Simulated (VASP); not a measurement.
# Ba: surface energy and work function by face, part 2 of 6

Which face of Ba is cheapest, and which holds its electrons hardest?

VASP 6.6.1; PBE; plane waves and PAW (Ba_sv).

So far. Step 3 (The bulk reference, job self-consistent run, k-mesh …): The run ends at a pressure of 0.03 GPa.

## 4. Relaxing the slab, 7 atoms, face Ba(110)

System of this step: Ba(110). The cell holds 7 atoms: 7 Ba. Cell: a = 5.023 Å, b = 4.350 Å, c = 36.311 Å, α = 90.0°, β = 90.0°, γ = 54.7°. It derives from Ba. 7 layers of bcc Ba, cut at this functional's lattice. Vacuum lies along c.

All atoms relax at the fixed cell.

The input, INCAR:

```
SYSTEM = Ba
PREC = Normal
ENCUT = 320
EDIFF = 1E-05
NELM = 120
ISMEAR = 1
SIGMA = 0.15
LREAL = .FALSE.
ALGO = Fast
GGA = PE
NBANDS = 43
LORBIT = 11
LWAVE = .FALSE.
LCHARG = .FALSE.
KPAR = 4
LASPH = .TRUE.
IBRION = 2
NSW = 40
ISIF = 2
EDIFFG = -0.03
POTIM = 0.4
MAXMIX = 40
```

The input, POSCAR:

```
Ba
1.0
    5.0230657666      0.0000000000      0.0000000000
    2.5115328833      3.5518438659      0.0000000000
    0.0000000000      0.0000000000     36.3110631955
Ba
7
Direct
    0.0000000000      0.0000000000      0.2065486200
    0.5000000000      0.0000000000      0.3043657500
    0.0000000000      0.0000000000      0.4021828700
    0.5000000000      0.0000000000      0.5000000000
    0.0000000000      0.0000000000      0.5978171300
    0.5000000000      0.0000000000      0.6956342500
    0.0000000000      0.0000000000      0.7934513800
```

The input, KPOINTS:

```
Automatic mesh
0
Gamma
9 9 1
0 0 0
```

PAW data sets: Ba_sv (PBE family, release 64).

Started as:

```sh
mpirun -np 4 vasp_std
```

Output:

```text
[banner, memory and clock lines left out]
running    4 mpi-ranks, on    1 nodes
 distrk:  each k-point on    1 cores,    4 groups
 distr:  one band on    1 cores,    1 groups

 POSCAR found type information on POSCAR Ba
 POSCAR found :  1 types and       7 ions
 LDA part: xc-table for (Slater+PW92), standard interpolation
 POSCAR, INCAR and KPOINTS ok, starting setup
 FFT: planning ... GRIDC
 FFT: planning ... GRID_SOFT
 FFT: planning ... GRID
 WAVECAR not read
 entering main loop
       N       E                     dE             d eps       ncg     rms          rms(c)
DAV:   1     0.557282168579E+03    0.55728E+03   -0.21791E+04  2430   0.870E+02
DAV:   2     0.500803522310E+02   -0.50720E+03   -0.50192E+03  2860   0.237E+02
DAV:   3    -0.998038242806E+01   -0.60061E+02   -0.59331E+02  3001   0.805E+01
DAV:   4    -0.135895730184E+02   -0.36092E+01   -0.35764E+01  3449   0.182E+01
DAV:   5    -0.137090046923E+02   -0.11943E+00   -0.11840E+00  3361   0.296E+00    0.464E+00
RMM:   6    -0.164698736680E+02   -0.27609E+01   -0.13213E+01  2584   0.396E+00    0.553E+00
RMM:   7    -0.128456711627E+02    0.36242E+01   -0.13998E+00  2551   0.242E+00    0.260E+00
RMM:   8    -0.126208212054E+02    0.22485E+00   -0.80429E-01  2587   0.174E+00    0.123E+00
RMM:   9    -0.126062933485E+02    0.14528E-01   -0.72939E-01  2672   0.117E+00    0.398E-01
RMM:  10    -0.126303460287E+02   -0.24053E-01   -0.31867E-01  2797   0.611E-01    0.234E-01
RMM:  11    -0.126384352798E+02   -0.80893E-02   -0.11916E-01  2719   0.410E-01    0.179E-01
RMM:  12    -0.126463650506E+02   -0.79298E-02   -0.72164E-02  2595   0.256E-01    0.878E-02
RMM:  13    -0.126510530893E+02   -0.46880E-02   -0.41679E-02  2463   0.164E-01    0.488E-02
RMM:  14    -0.126534082673E+02   -0.23552E-02   -0.26530E-02  2372   0.122E-01    0.316E-02
RMM:  15    -0.126549610248E+02   -0.15528E-02   -0.15317E-02  2106   0.805E-02    0.198E-02
RMM:  16    -0.126559058871E+02   -0.94486E-03   -0.10006E-02  2091   0.672E-02    0.102E-02
RMM:  17    -0.126568455740E+02   -0.93969E-03   -0.65534E-03  2003   0.495E-02    0.152E-02
RMM:  18    -0.126573946740E+02   -0.54910E-03   -0.45162E-03  1982   0.385E-02    0.991E-03
RMM:  19    -0.126577835118E+02   -0.38884E-03   -0.29193E-03  1769   0.288E-02    0.749E-03
RMM:  20    -0.126580071906E+02   -0.22368E-03   -0.20145E-03  1459   0.214E-02    0.747E-03
RMM:  21    -0.126581394740E+02   -0.13228E-03   -0.12910E-03  1401   0.175E-02    0.663E-03
RMM:  22    -0.126582317982E+02   -0.92324E-04   -0.93086E-04  1393   0.146E-02    0.602E-03
RMM:  23    -0.126582887355E+02   -0.56937E-04   -0.62474E-04  1744   0.163E-02    0.138E-03
RMM:  24    -0.126583329463E+02   -0.44211E-04   -0.45072E-04  1131   0.102E-02    0.144E-03
RMM:  25    -0.126583618377E+02   -0.28891E-04   -0.29263E-04   873   0.745E-03    0.158E-03
RMM:  26    -0.126583856868E+02   -0.23849E-04   -0.23886E-04   977   0.723E-03    0.549E-04
RMM:  27    -0.126584027644E+02   -0.17078E-04   -0.16819E-04   813   0.623E-03    0.862E-04
RMM:  28    -0.126584176347E+02   -0.14870E-04   -0.14710E-04   747   0.563E-03    0.142E-03
RMM:  29    -0.126584299493E+02   -0.12315E-04   -0.11910E-04   720   0.510E-03    0.219E-03
RMM:  30    -0.126584411753E+02   -0.11226E-04   -0.10539E-04   687   0.466E-03    0.311E-03
RMM:  31    -0.126584509606E+02   -0.97853E-05   -0.89733E-05   670   0.436E-03
   1 F= -.12658451E+02 E0= -.12660729E+02  d E =-.126585E+02
 curvature:   0.00 expect dE= 0.000E+00 dE for cont linesearch  0.000E+00
 trial: gam= 0.00000 g(F)=  0.638E-03 g(S)=  0.000E+00 ort = 0.000E+00 (trialstep = 0.100E+01)
 search vector abs. value=  0.638E-03
 bond charge predicted
       N       E                     dE             d eps       ncg     rms          rms(c)
DAV:   1    -0.126589187095E+02   -0.47753E-03   -0.44104E-02  2530   0.712E-01    0.344E-02
RMM:   2    -0.126615994589E+02   -0.26807E-02   -0.60395E-03  2517   0.172E-01    0.111E-01
RMM:   3    -0.126597138264E+02    0.18856E-02   -0.64279E-04  2289   0.759E-02    0.608E-02
RMM:   4    -0.126612837076E+02   -0.15699E-02   -0.81947E-04  2361   0.453E-02    0.104E-01
RMM:   5    -0.126607895406E+02    0.49417E-03   -0.15789E-04  1929   0.229E-02    0.946E-02
RMM:   6    -0.126595571488E+02    0.12324E-02   -0.48977E-04  2030   0.372E-02    0.584E-02
RMM:   7    -0.126593561295E+02    0.20102E-03   -0.19864E-04  2003   0.186E-02    0.477E-02
RMM:   8    -0.126593322495E+02    0.23880E-04   -0.28386E-05  1264   0.785E-03    0.456E-02
RMM:   9    -0.126592762278E+02    0.56022E-04   -0.20781E-05  1245   0.707E-03    0.410E-02
RMM:  10    -0.126590285337E+02    0.24769E-03   -0.26274E-04  2052   0.254E-02    0.148E-02
RMM:  11    -0.126590107580E+02    0.17776E-04   -0.15184E-04  1766   0.130E-02    0.849E-03
RMM:  12    -0.126590227478E+02   -0.11990E-04   -0.28737E-05  1075   0.775E-03    0.978E-03
RMM:  13    -0.126590237120E+02   -0.96423E-06   -0.18461E-05  1074   0.744E-03
   2 F= -.12659024E+02 E0= -.12661547E+02  d E =-.572751E-03
[...]
3 F= -.12660587E+02 E0= -.12663164E+02  d E =-.213635E-02
 curvature:  -2.91 expect dE=-0.900E-03 dE for cont linesearch -0.891E-03
 ZBRENT: increasing intervall
 opt :  10.0000  next Energy=   -12.662242 (dE=-0.379E-02)
 bond charge predicted
       N       E                     dE             d eps       ncg     rms          rms(c)
DAV:   1    -0.126601783971E+02    0.40620E-03   -0.15811E+00  2290   0.426E+00    0.200E-01
RMM:   2    -0.126616227558E+02   -0.14444E-02   -0.29404E-02  2303   0.698E-01    0.354E-02
RMM:   3    -0.126620445271E+02   -0.42177E-03   -0.50409E-03  3259   0.235E-01    0.124E-02
RMM:   4    -0.126622034992E+02   -0.15897E-03   -0.14797E-03  3285   0.105E-01    0.132E-02
RMM:   5    -0.126622615794E+02   -0.58080E-04   -0.54613E-04  3080   0.620E-02    0.169E-02
RMM:   6    -0.126622721343E+02   -0.10555E-04   -0.21778E-04  2494   0.357E-02    0.148E-02
RMM:   7    -0.126622753772E+02   -0.32429E-05   -0.15091E-04  2245   0.264E-02    0.100E-02
RMM:   8    -0.126622960021E+02   -0.20625E-04   -0.78268E-05  1894   0.172E-02    0.114E-02
RMM:   9    -0.126623223917E+02   -0.26390E-04   -0.52383E-05  1660   0.132E-02    0.147E-02
RMM:  10    -0.126622944514E+02    0.27940E-04   -0.15754E-05  1331   0.885E-03    0.963E-03
RMM:  11    -0.126622853508E+02    0.91006E-05   -0.12521E-05  1185   0.687E-03
   4 F= -.12662285E+02 E0= -.12664954E+02  d E =-.383439E-02
 curvature:  -5.41 expect dE=-0.389E-03 dE for cont linesearch -0.226E-03
 trial: gam=-0.14323 g(F)=  0.719E-04 g(S)=  0.000E+00 ort = 0.163E-03 (trialstep = 0.280E+01)
 search vector abs. value=  0.383E-04
 reached required accuracy - stopping structural energy minimisation
```

Elapsed: 2.6 min, on 4 MPI ranks of AMD EPYC 9R45, shared host; peak memory 1.7 GiB.

OUTCAR, selected parts (step 4):

```text
  LATTYP: Found a base centered orthorhombic cell.
 ALAT       =     5.0230657666
 B/A-ratio  =     1.4142135624
 C/A-ratio  =     7.2288647776

 Subroutine GETGRP returns: Found  8 space group operations
 (whereof  8 operations were pure point group operations)

The static configuration has the point symmetry D_2h.

 Found     25 irreducible k-points:

   k-points           NKPTS =     25   k-points in BZ     NKDIM =     25   number of bands    NBANDS=     43

   dimension x,y,z NGX =    24 NGY =   20 NGZ =  160
   dimension x,y,z NGXF=    48 NGYF=   40 NGZF=  320

   ENCUT  =  320.0 eV  23.52 Ry    4.85 a.u.   7.33  6.34 52.96*2*pi/ulx,y,z

   NELECT =      70.0000    total number of electrons

 E-fermi :   0.4412

 k-point     1 :       0.0000    0.0000    0.0000
  band No.  band energies     occupation
    ...
     31      -1.7683      2.00000
     32      -1.3946      2.00000
     33      -0.9918      2.00000
     34      -0.6737      2.00000
     35      -0.4943      2.00000
     36       0.8490     -0.00082
     37       0.8584     -0.00060
     38       1.1384     -0.00000
     39       1.1789     -0.00000
     40       1.3020     -0.00000
    ...

 k-point     2 :       0.1111    0.0000    0.0000
  band No.  band energies     occupation
    ...
     31      -1.6107      2.00000
     32      -1.2422      2.00000
     33      -0.8385      2.00000
     34      -0.5104      2.00000
     35      -0.3228      2.00000
     36       0.8832     -0.00025
     37       0.8862     -0.00022
     38       1.1370     -0.00000
     39       1.1686     -0.00000
     40       1.2477     -0.00000
    ...

  Total       -0.2926061      0.2603907     -0.1650748      0.0000000      0.0000000      0.0000000
  in kB       -0.7236562      0.6439830     -0.4082533      0.0000000      0.0000000      0.0000000
  external PRESSURE =      -0.1626422 kB  Pullay stress =       0.0000000 kB

  energy-cutoff  :      320.00
  volume of cell :      647.83
      direct lattice vectors                 reciprocal lattice vectors
     5.023065767  0.000000000  0.000000000     0.199081606 -0.140771954  0.000000000
     2.511532883  3.551843866  0.000000000     0.000000000  0.281543907  0.000000000
     0.000000000  0.000000000 36.311063195     0.000000000  0.000000000  0.027539816

 POSITION                                       TOTAL-FORCE (eV/Angst)
 -----------------------------------------------------------------------------------
      5.02307      0.00000      7.52102         0.000000      0.000000      0.024070
      5.02307      3.55184     11.02422         0.000000      0.000000     -0.013633
      5.02307      0.00000     14.60879        -0.000000      0.000000     -0.012920
      2.51153      0.00000     18.15553         0.000000      0.000000      0.000000
      5.02307      0.00000     21.70227         0.000000      0.000000      0.012920
      2.51153      0.00000     25.28684        -0.000000      0.000000      0.013633
      5.02307      0.00000     28.79004         0.000000      0.000000     -0.024070
 -----------------------------------------------------------------------------------
    total drift:                               -0.000000      0.000000     -0.000000

  FREE ENERGIE OF THE ION-ELECTRON SYSTEM (eV)
  ---------------------------------------------------
  free  energy   TOTEN  =       -12.6622853508 eV

  energy  without entropy=      -12.6702926152  energy(sigma->0) =      -12.66495444

 total charge
# of ion       s       p       d       tot
------------------------------------------
    1        2.074   5.551   0.252   7.877
    2        2.067   5.549   0.277   7.894
    3        2.068   5.551   0.270   7.889
    4        2.068   5.550   0.274   7.892
    5        2.068   5.551   0.270   7.889
    6        2.067   5.549   0.277   7.894
    7        2.074   5.551   0.252   7.877
--------------------------------------------------
tot         14.487  38.853   1.871  55.211

[... 1 part as in an earlier step ...]

[... 7 further parts left out ...]
```

CONTCAR:

```
Ba
   1.00000000000000
     5.0230657666000003    0.0000000000000000    0.0000000000000000
     2.5115328833000001    3.5518438659000000    0.0000000000000000
     0.0000000000000000    0.0000000000000000   36.3110631954999974
  Ba
     7
Direct
     1.0000000000000000    0.0000000000000000    0.2071275419586591
     0.5000000000000000    1.0000000000000000    0.3036050757645543
     1.0000000000000000    0.0000000000000000    0.4023234967481846
     0.5000000000000000    0.0000000000000000    0.5000000000000000
     1.0000000000000000    0.0000000000000000    0.5976765032518154
     0.5000000000000000    0.0000000000000000    0.6963949242354457
     1.0000000000000000    0.0000000000000000    0.7928724580413410
```

The run keeps the 8 symmetry operations of its start, so it cannot find a distortion of lower symmetry.

Step by step:

```csv
step,energy less that of the first step (eV),largest force (eV/Å)
1,0.0000,0.0716
2,-0.0006,0.0636
3,-0.0021,0.0498
4,-0.0038,0.0241
```

The atoms that moved most (Å):

```csv
atom,dx,dy,dz,length
Ba6,0.000,0.000,0.028,0.028
Ba2,0.000,0.000,-0.028,0.028
Ba7,0.000,0.000,-0.021,0.021
Ba1,0.000,0.000,0.021,0.021
Ba5,0.000,0.000,-0.005,0.005
Ba3,0.000,0.000,0.005,0.005
```

The relaxed structure:

```cif
data_structure
_symmetry_space_group_name_H-M 'P 1'
_symmetry_Int_Tables_number 1
_cell_length_a 5.0231
_cell_length_b 4.3501
_cell_length_c 36.3111
_cell_angle_alpha 90.000
_cell_angle_beta 90.000
_cell_angle_gamma 54.736
_cell_volume 647.83
loop_
_atom_site_label
_atom_site_type_symbol
_atom_site_fract_x
_atom_site_fract_y
_atom_site_fract_z
_atom_site_occupancy
Ba1 Ba 0.00000 0.00000 0.20713 1
Ba2 Ba 0.50000 0.00000 0.30361 1
Ba3 Ba 0.00000 0.00000 0.40232 1
Ba4 Ba 0.50000 0.00000 0.50000 1
Ba5 Ba 0.00000 0.00000 0.59768 1
Ba6 Ba 0.50000 0.00000 0.69639 1
Ba7 Ba 0.00000 0.00000 0.79287 1
```

This step gave:

```
electronic cycles       : 63
electrons               : 70
free energy (TOTEN)     : -12.66 eV
energy at zero smearing : -12.66 eV
Fermi energy            : 0.4412 eV
```

The run ended after 4 ionic steps, 0.004 eV below its first step, once the forces on the free atoms met EDIFFG = -0.03.

(Continued in part 3 of 6.)

[Lines on the potential files, build, host, timing and source positions are cut from VASP's logs without a mark.]

[Logs are printed without paths, hosts, clocks, repeated set-up lines and the standing remarks that a program may print on its own settings, such as how far it seeks lower states.]

[Hosts, paths, dates, database ids (printed as entryN), source tags and the programs' standing remarks are cut or masked in the printed files.]

[Runs that stopped without an error message from VASP are left out.]

[In band tables of VASP the shares of atoms and orbitals are scaled to a sum of 1 inside the atoms' spheres.]
